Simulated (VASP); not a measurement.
Data:

```yaml
crystal:
  lattice:
    - [2.27612, -3.76349, 0.00000]
    - [2.27612, 3.76349, 0.00000]
    - [0.00000, 0.00000, 13.57025]
  atoms:
    - { symbol: Hg, position: [0.34214, 0.65786, 0.99686] }
    - { symbol: Hg, position: [0.65786, 0.34214, 0.49686] }
    - { symbol: I, position: [0.08629, 0.91371, 0.85899] }
    - { symbol: I, position: [0.91371, 0.08629, 0.35899] }
    - { symbol: I, position: [0.60269, 0.39731, 0.13235] }
    - { symbol: I, position: [0.39731, 0.60269, 0.63235] }
```

All values below come from PBE GGA with D3 dispersion (Becke-Johnson damping), VASP's PBE PAW potentials (set 64) (plane waves; VASP). Run with 400 eV cut-off, 10×10×3 Γ-centred mesh, Gaussian smearing of 0.010 eV, potentials Hg I.

Q: Predict the energy per atom (σ→0).

A: 
```yaml
energy per atom (σ→0): -1.643 eV/atom
```

The structure comes from a measured HgI2 entry (Cmc2_1) of the Crystallography Open Database, whose conditions weren't checked. It was relaxed first.
